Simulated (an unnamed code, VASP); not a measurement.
# Mo (111) in two plane-wave programs

Wanted: the spread between two codes on one cell, functional and k mesh. The cell is taken from a series of runs on this material, whose earlier steps may have relaxed, scaled, displaced or heated it; both programs get it as it stands.

Program: the unnamed code. Level of theory: plane waves, with VASP 6.6.1 beside it; r2SCAN. Results are calculated unless marked as measured.

### 1. Set-up

The cell holds 11 atoms: 11 Mo. Cell: a = 4.455 Å, b = 4.455 Å, c = 27.093 Å, α = 90.0°, β = 90.0°, γ = 60.0°. Vacuum lies along c.

### 2. The unnamed code: single point, r2SCAN

The unnamed code runs on its default PAW (the set named soft_2) files.

With cell and atoms fixed, the geometry can't cause a difference; cores, projectors, grids and the points listed under the comparison can.

Contents of input.yaml:

```yaml
crystal:
  lattice:
    - [4.4547727215, 0.0, 0.0]
    - [2.2273863607, 3.8579463449, 0.0]
    - [0.0, 0.0, 27.0932667397]
  atoms:
    - { symbol: Mo, position: [0.6666666667, 0.6666666667, 0.3321858559] }
    - { symbol: Mo, position: [0.0, 0.0, 0.3657486847] }
    - { symbol: Mo, position: [0.3333333333, 0.3333333333, 0.3993115135] }
    - { symbol: Mo, position: [0.6666666667, 0.6666666667, 0.4328743423] }
    - { symbol: Mo, position: [0.0, 0.0, 0.4664371712] }
    - { symbol: Mo, position: [0.3333333333, 0.3333333333, 0.5] }
    - { symbol: Mo, position: [0.6666666667, 0.6666666667, 0.5335628288] }
    - { symbol: Mo, position: [0.0, 0.0, 0.5671256577] }
    - { symbol: Mo, position: [0.3333333333, 0.3333333333, 0.6006884865] }
    - { symbol: Mo, position: [0.6666666667, 0.6666666667, 0.6342513153] }
    - { symbol: Mo, position: [0.0, 0.0, 0.6678141441] }
kpoints:
  mp_grid: { grid: [11, 11, 1] }
hamiltonian:
  xc: r2scan
scf:
  occupations: { method: fermi_dirac, width: 0.1 }
  convergence: { dr2_threshold: 1.0e-09 }
efield:
  axis: 3
  dipole_correction: true
  ramp_position: 0.97
  ramp_width: 0.06
output:
  write_potential: true
  write_density: true
  volumetric_format: npy
```

On the command line:

```console
dft run input.yaml --threads 4 --pin off --max-ram 6144MiB --backend cpu --events-out ev --progress --plain --runs-dir out
```

Numbers of over 12 decimals in the logs are rounded to 6 here.

Output:

```text
Engine: dft, aarch64-unknown-linux-gnu
Pseudopotentials: kind: paw
Pseudopotential: Mo, paw, valence charge 14, recommended cutoff 500 eV (meta_gga), Mo.paw
Functional definition: r2SCAN
  parameter k0 = 0.174
  parameter k1 = 0.065
  parameter a1 = 4.9479
  exchange = r2scan_x(k0 = k0, k1 = k1, a1 = a1)
  correlation = r2scan_c
Crystal: 11 atoms, lattice volume = 465.632 Å³
Basis set: ecut = 500 eV, 11733 PW (Γ), exchange–correlation on 144×144×800 points (64 copies of the dense FFT grid, shifted against one another)
Bands: 93, of which v1, the nominal top of the filled ones, is band 77 counted from 1 (76 counted from 0)
Symmetry: 6 space group operations
k-points: 16 of 121 (time reversal used)
Non-local potential: Mo, projectors of the file, l = 0: 3, l = 1: 2, l = 2: 2, l = 3: 1
PAW form: soft (Blöchl's): semilocal exchange-correlation on the pseudo side does not see the compensation charge
PAW frozen core: Mo, regenerated for the run's functional (the file was generated under x = pbe(κ = 0.804, μ = 0.219515), c = pbe(β = 0.066725))
PAW one-centre angular grid: Mo, 590 points (default); XC on 160 Gauss nodes
Initial density: superposition of atomic densities (neutral atoms: chi_scale 0, normalization atom), corrected by the library's trained network
Initial wavefunctions: pseudopotential atomic-orbital guess
Functional: x = r2scan, c = r2scan; τ floored in thin density (d = 2e-4 eV/Å³)
SCF iter   1: F=—  HF=-54635.933393 eV  |F-HF|=—  |Δ(HF+E_count)|=         —  Δρ=8.52e-3  dr2=1.22e0  dr2_τ=2.28e-1  ethr=1.77e-3  p=-0.000 e·Å  D=-5.53e-14 V/Å  ΔV_dip=0.00 eV  dr2_dipole=2.28e-10  V_vac-E_F(+/−)=3.65/3.65 eV  ⟨swp⟩=9.4  Hψ=7294  notcnv=0
efield: sawtooth ramp at fractional position 0.9700 (set: `efield.ramp_position`, or a place that a band, a saddle search or an elastic batch's reference lends), width 0.0600; the density the first Hamiltonian is built on has a dipole p = -0.000 e·Å; the dipole correction subtracts the counter field D = -5.53e-14 V/Å, which shifts the + side's vacuum level by +0.00 eV against the − side's; the planar-averaged density in the ramp window peaks in size at 1.4e-6 e/Å³
preconditioner: auto → LDOS  [metal: Δε(μ)=0.028 eV  Ē_g=3.976 eV  σ=0.100 eV  W_gap=0.07  n_scr=96 (ndim 8)  ℏωp=14.0 eV  f_vac=0.551  D(μ)=9.12/eV (n_scr^D=70)  β→1.0]
SCF iter   2: F=—  HF=-54635.940502 eV  |F-HF|=—  |Δ(HF+E_count)|=   7.11e-3  Δρ=4.93e-3  dr2=2.11e-1  dr2_τ=4.78e-2  ethr=7.92e-4  p=0.000 e·Å  D=1.50e-6 V/Å  ΔV_dip=-0.00 eV  dr2_dipole=7.02e-10  V_vac-E_F(+/−)=3.63/3.63 eV  ⟨swp⟩=2.2  Hψ=2383  notcnv=0
SCF iter   3: F=—  HF=-54635.922872 eV  |F-HF|=—  |Δ(HF+E_count)|=   1.76e-2  Δρ=1.86e-3  dr2=3.58e-2  dr2_τ=6.27e-3  ethr=1.37e-4  p=0.000 e·Å  D=1.44e-6 V/Å  ΔV_dip=-0.00 eV  dr2_dipole=5.82e-11  V_vac-E_F(+/−)=3.65/3.65 eV  ⟨swp⟩=2.1  Hψ=2273  notcnv=0
SCF iter   4: F=—  HF=-54635.920261 eV  |F-HF|=—  |Δ(HF+E_count)|=   2.61e-3  Δρ=3.89e-4  dr2=2.20e-3  dr2_τ=2.88e-4  ethr=2.33e-5  p=0.000 e·Å  D=1.01e-6 V/Å  ΔV_dip=-0.00 eV  dr2_dipole=1.69e-12  V_vac-E_F(+/−)=3.67/3.67 eV  ⟨swp⟩=2.2  Hψ=1996  notcnv=0
SCF iter   5: F=—  HF=-54635.920305 eV  |F-HF|=—  |Δ(HF+E_count)|=   4.43e-5  Δρ=1.36e-4  dr2=2.30e-4  dr2_τ=2.16e-5  ethr=1.43e-6  p=0.000 e·Å  D=2.72e-7 V/Å  ΔV_dip=-0.00 eV  dr2_dipole=7.88e-12  V_vac-E_F(+/−)=3.68/3.68 eV  ⟨swp⟩=2.0  Hψ=2072  notcnv=0
SCF iter   6: F=—  HF=-54635.920337 eV  |F-HF|=—  |Δ(HF+E_count)|=   3.14e-5  Δρ=5.04e-5  dr2=2.37e-5  dr2_τ=5.01e-6  ethr=1.49e-7  p=-0.000 e·Å  D=-1.06e-7 V/Å  ΔV_dip=0.00 eV  dr2_dipole=2.62e-12  V_vac-E_F(+/−)=3.69/3.69 eV  ⟨swp⟩=2.0  Hψ=2065  notcnv=0
SCF iter   7: F=—  HF=-54635.920339 eV  |F-HF|=—  |Δ(HF+E_count)|=   2.21e-6  Δρ=1.69e-5  dr2=3.45e-6  dr2_τ=3.18e-7  ethr=1.54e-8  p=-0.000 e·Å  D=-1.10e-7 V/Å  ΔV_dip=0.00 eV  dr2_dipole=5.28e-13  V_vac-E_F(+/−)=3.69/3.69 eV  ⟨swp⟩=3.3  Hψ=3090  notcnv=0
SCF iter   8: F=—  HF=-54635.919625 eV  |F-HF|=—  |Δ(HF+E_count)|=   7.14e-4  Δρ=6.02e-6  dr2=3.07e-7  dr2_τ=5.24e-8  ethr=2.24e-9  p=-0.000 e·Å  D=-4.69e-8 V/Å  ΔV_dip=0.00 eV  dr2_dipole=6.74e-13  V_vac-E_F(+/−)=3.69/3.69 eV  ⟨swp⟩=2.4  Hψ=2101  notcnv=0
SCF iter   9: F=—  HF=-54635.919625 eV  |F-HF|=—  |Δ(HF+E_count)|=   2.12e-7  Δρ=3.31e-6  dr2=1.21e-7  dr2_τ=1.02e-8  ethr=2.00e-10  p=-0.000 e·Å  D=-8.43e-9 V/Å  ΔV_dip=0.00 eV  dr2_dipole=6.19e-13  V_vac-E_F(+/−)=3.69/3.69 eV  ⟨swp⟩=3.8  Hψ=3247  notcnv=0
SCF iter  10: F=—  HF=-54635.919625 eV  |F-HF|=—  |Δ(HF+E_count)|=   3.73e-8  Δρ=1.73e-6  dr2=2.74e-8  dr2_τ=5.31e-9  ethr=7.84e-11  p=-0.000 e·Å  D=-6.86e-9 V/Å  ΔV_dip=0.00 eV  dr2_dipole=1.23e-14  V_vac-E_F(+/−)=3.69/3.69 eV  ⟨swp⟩=2.4  Hψ=2274  notcnv=0
SCF iter  11: F=—  HF=-54635.919625 eV  |F-HF|=—  |Δ(HF+E_count)|=   9.27e-9  Δρ=5.00e-7  dr2=3.06e-9  dr2_τ=3.65e-10  ethr=1.78e-11  p=-0.000 e·Å  D=-3.06e-9 V/Å  ΔV_dip=0.00 eV  dr2_dipole=1.42e-14  V_vac-E_F(+/−)=3.69/3.69 eV  ⟨swp⟩=3.0  Hψ=2542  notcnv=0
SCF iter  12: F=-54635.919625 eV  HF=-54635.919625 eV  |F-HF|=2.76e-10  |Δ(HF+E_count)|=  9.60e-10  Δρ=1.91e-7  dr2=4.15e-10  dr2_τ=4.78e-11  ethr=1.00e-12  p=-0.000 e·Å  D=-6.85e-10 V/Å  ΔV_dip=0.00 eV  dr2_dipole=1.53e-15  V_vac-E_F(+/−)=3.69/3.69 eV  ⟨swp⟩=5.1  Hψ=4022  notcnv=0
SCF 1 converged in 12 iterations: F = -54635.919625 eV  dr2 = 4.15e-10
  greatest PAW one-centre occupation: 0.997 electrons in one spin orbital (limit 2), on the Mo atom at site 0 (counted from 0), in its partial waves of l = 0
WARN: The output density's exchange-correlation potential varies sharply where the density is thin. Do not read a vacuum level from v_tot or v_xc, or from such a field of the output density. On a cell that repeats whose density bears no net charge and no dipole along the vacuum's axis use v_es (v_loc + v_h of the components); under efield.dipole_correction with no amplitude use v_es + v_field, which holds any externa [...]
SCF converged after 12 iterations
Free energy (F): -54635.919625 eV
Harris-Foulkes:  -54635.919625 eV  (|F-HF|=2.76e-10)
Internal energy: -54635.606295 eV  (E = F + TS)
E sigma→0 (E₀):  -54635.762960 eV
Entropy (-TS):   -0.313330 eV (-28.485 meV/atom)
Fermi energy:    5.466864 eV
Dipole field:    D = 0.000000 V/Å  (p = 0.000000 e·Å, saw-weighted, corrected)
Work function:   Φ+ = 3.6937 eV   Φ− = 3.6937 eV
Levels:          The Fermi level and band energies are counted from a zero that moves with the ramp; work functions are not
--- Per-component energies (eV) ---
  E_band       = -3113.245857
  E_kinetic    = 4819.571167
  E_local      = -232395.787549  (includes V_loc(G=0)·N_el)
  E_nonlocal   = 1571.624079
  E_hartree    = 113548.088631
  E_xc         = -1950.641597
  E_vxc        = -2801.039454  (∫ρ·V_xc dr)
  E_paw        = -35389.873366  (= ΣΔE_a)
  E_vpaw       = -1590.521092  (= ΣTr[D̂ρ^β])
  E_aug_tail   = 0.000034  (compensation charges beyond the density's cutoff)
  E_vtau       = 186.721779  (kinetic-family band-sum trace: ∫τ·v_τ [+ j·A + Jᵃ·Aᵃ] dr)
  E_efield     = 0.000000  (sawtooth field / dipole correction)
  E_vefield    = 0.000000  (∫n·V_field dr)
  E_ewald      = 95163.845547
  E_core_change = -2.433240  (= ΣΔE_core)
  E_smearing   = -0.313330  (= −TS)
  E_closure    = -0.000000  (closes the sum)
  Σ components = -54635.919625   (vs F -54635.919625, Δ=0.00e0)
--- Band table (eV; the first three rows and the last of 16) ---
  k-point 0: bands = [... 73 lower, 4.1663, 4.1663, 4.4619, 4.9196, 5.6808, 5.9409, 6.8168, 6.8168, ... 12 higher]
  k-point 1: bands = [... 73 lower, 4.2660, 4.2690, 4.4808, 4.9636, 5.7064, 5.9446, 6.7234, 6.7533, ... 12 higher]
  k-point 2: bands = [... 73 lower, 4.5299, 4.5695, 4.7540, 5.1264, 5.7915, 5.9058, 6.2908, 6.5508, ... 12 higher]
  k-point 15: bands = [... 73 lower, 4.8100, 4.8251, 5.0629, 5.2470, 5.6903, 5.7139, 5.9830, 6.1264, ... 12 higher]
```

Wall time 2.6 min (4 threads of Arm Neoverse N1, shared host).

The column dr2 measures how far the density is from self-consistency, as an energy; F and HF (Harris–Foulkes) agree once it is small.

(Part 1 of 2 ends here.)

[Lines on the potential files, build, host, timing and source positions are cut from VASP's logs without a mark.]

[Logs are printed without paths, hosts, clocks, repeated set-up lines and the standing remarks that a program may print on its own settings, such as how far it seeks lower states.]

[Hosts, paths, dates, database ids (printed as entryN), source tags and the programs' standing remarks are cut or masked in the printed files.]

[VASP runs that did not converge can be left out without a line of their own.]
